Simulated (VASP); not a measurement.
# Al2Te3 (P-3m1) in VASP: notebook, part 2 of 3

VASP 6.6.1. The steps go on from the part before.

### Step 3. Single point, PBE

This run uses another cell than the first one, of 30.70 Å³/atom.

INCAR

```
ALGO     = Normal         # electronic algorithm
EDIFF    = 1E-6           # SCF threshold, eV
ENCUT    = 520            # plane-wave cutoff, eV
GGA      = PE             # functional
ISIF     = 2              # what is computed and relaxed
ISMEAR   = 0              # smearing method
LASPH    = T              # aspherical terms in the spheres
LCHARG   = F              # write CHGCAR
LREAL    = F              # projectors in reciprocal space
LWAVE    = F              # write WAVECAR
NBANDS   = 20             # bands
NELM     = 100            # most SCF steps
PREC     = Accurate       # precision mode
SIGMA    = 0.1            # smearing width, eV
```

KPOINTS

```
k-points
0
Gamma
  6 6 4
```

POSCAR

```
Al2Te3
1.0
    4.0145770339      0.0000000000      0.0000000000
   -2.0072885170      3.4767256969      0.0000000000
    0.0000000000      0.0000000000     10.9985576488
Al Te
2 3
Direct
    0.3333333333      0.6666666667      0.1731405584
    0.6666666667      0.3333333333      0.8268594416
    0.0000000000      0.0000000000      0.0000000000
    0.3333333333      0.6666666667      0.6994644579
    0.6666666667      0.3333333333      0.3005355421
```

Potentials or basis: VASP PAW PBE potentials, release 64 (Al, Te).

Command:

```sh
$ cat potpaw_PBE.64/Al/POTCAR potpaw_PBE.64/Te/POTCAR > POTCAR
$ mpirun -np 1 vasp_std > vasp.out
```

OUTCAR:

```text
EDIFF = 1E-6
   ENCUT = 520
   GGA = PE
   ISIF = 2
   ISMEAR = 0
   LASPH = T
   LREAL = F
   NELM = 100
   PREC = Accurate

 ion  position               nearest neighbor table
   1  0.333  0.667  0.173-   5 2.71   5 2.71   5 2.71   3 3.00   3 3.00   3 3.00
   2  0.667  0.333  0.827-   4 2.71   4 2.71   4 2.71   3 3.00   3 3.00   3 3.00
   3  0.000  0.000  0.000-   1 3.00   2 3.00   2 3.00   1 3.00   2 3.00   1 3.00
   4  0.333  0.667  0.699-   2 2.71   2 2.71   2 2.71
[... 755 lines left out ...]
  --------------------------------------------------------------------------------------
  -------------------------------------------------------------------------------------
  Total       -0.0423047     -0.0423047      0.1601351      0.0000000      0.0000000      0.0000000
  in kB       -0.4415228     -0.4415228      1.6712871      0.0000000      0.0000000      0.0000000
  external PRESSURE =       0.2627472 kB  Pullay stress =       0.0000000 kB

 VOLUME and BASIS-vectors are now :
 -----------------------------------------------------------------------------
  energy-cutoff  :      520.00
  volume of cell :      153.51
      direct lattice vectors                 reciprocal lattice vectors
     4.014577034  0.000000000  0.000000000     0.249092243  0.143813474  0.000000000
    -2.007288517  3.476725697  0.000000000     0.000000000  0.287626948  0.000000000
     0.000000000  0.000000000 10.998557649     0.000000000  0.000000000  0.090921013

 POSITION                                       TOTAL-FORCE (eV/Angst)
 -----------------------------------------------------------------------------------
     -0.00000      2.31782      1.90430        -0.000000     -0.000000     -0.007128
      2.00729      1.15891      9.09426         0.000000      0.000000      0.007128
      0.00000      0.00000      0.00000        -0.000000      0.000000      0.000000
     -0.00000      2.31782      7.69310         0.000000      0.000000     -0.019240
      2.00729      1.15891      3.30546        -0.000000      0.000000      0.019240
 -----------------------------------------------------------------------------------
    total drift:                                0.000000     -0.000000     -0.000000

  FREE ENERGIE OF THE ION-ELECTRON SYSTEM (eV)
  ---------------------------------------------------
  free  energy   TOTEN  =       -18.6422734356 eV

  energy  without entropy=      -18.6320115835  energy(sigma->0) =      -18.63714251
```

OSZICAR:

```text
N       E                     dE             d eps       ncg     rms          rms(c)
DAV:   1     0.824521100870E+02    0.82452E+02   -0.84129E+03   960   0.937E+02
DAV:   2    -0.120132183521E+02   -0.94465E+02   -0.91718E+02  1256   0.141E+02
DAV:   3    -0.186586710963E+02   -0.66455E+01   -0.65313E+01  1160   0.370E+01
DAV:   4    -0.188326458423E+02   -0.17397E+00   -0.17362E+00  1460   0.685E+00
DAV:   5    -0.188340119784E+02   -0.13661E-02   -0.13661E-02  1208   0.674E-01    0.847E+00
DAV:   6    -0.186786056207E+02    0.15541E+00   -0.18971E-01  1216   0.188E+00    0.509E+00
DAV:   7    -0.186423361274E+02    0.36269E-01   -0.22531E-01  1192   0.206E+00    0.710E-01
DAV:   8    -0.186414369697E+02    0.89916E-03   -0.24477E-02  1136   0.767E-01    0.556E-01
DAV:   9    -0.186420221055E+02   -0.58514E-03   -0.18715E-03  1152   0.219E-01    0.207E-01
DAV:  10    -0.186421378698E+02   -0.11576E-03   -0.34405E-04  1204   0.918E-02    0.102E-01
DAV:  11    -0.186422531101E+02   -0.11524E-03   -0.22390E-04  1104   0.727E-02    0.262E-02
DAV:  12    -0.186422669577E+02   -0.13848E-04   -0.22980E-05  1232   0.231E-02    0.261E-02
DAV:  13    -0.186422724537E+02   -0.54960E-05   -0.63606E-06  1052   0.127E-02    0.119E-02
DAV:  14    -0.186422734356E+02   -0.98187E-06   -0.18500E-06  1064   0.661E-03
   1 F= -.18642273E+02 E0= -.18637143E+02  d E =-.102619E-01
```

Wall time 84 s (1 thread of Intel Xeon 6975P-C (Granite Rapids), shared host); peak memory 0.27 GiB.

What came out:

| Item | Value |
| --- | --- |
| Free energy | -18.6423 eV |
| Pressure | 0.0 GPa |
| Largest force | 0.019 eV/Å |
| Band gap on the k mesh | zero (bands 12 and 13 overlap by 0.27 eV) |

Forces in eV/Å, atoms in the order of the input:
```
Al   0.000  0.000 -0.007
Al   0.000  0.000  0.007
Te   0.000  0.000  0.000
Te   0.000  0.000 -0.019
Te   0.000  0.000  0.019
```

Stress tensor (GPa, compression positive):
```
-0.04  0.00  0.00
 0.00 -0.04  0.00
 0.00  0.00  0.17
```

Caveat: semilocal functionals underestimate gaps, and a narrow one can read as zero; spin-orbit coupling is left out, which moves the levels of the heavy elements; this functional lacks dispersion, which binds layers or chains, so the pressure and a relaxed spacing across them are unreliable.

(Continued in part 3 of 3.)
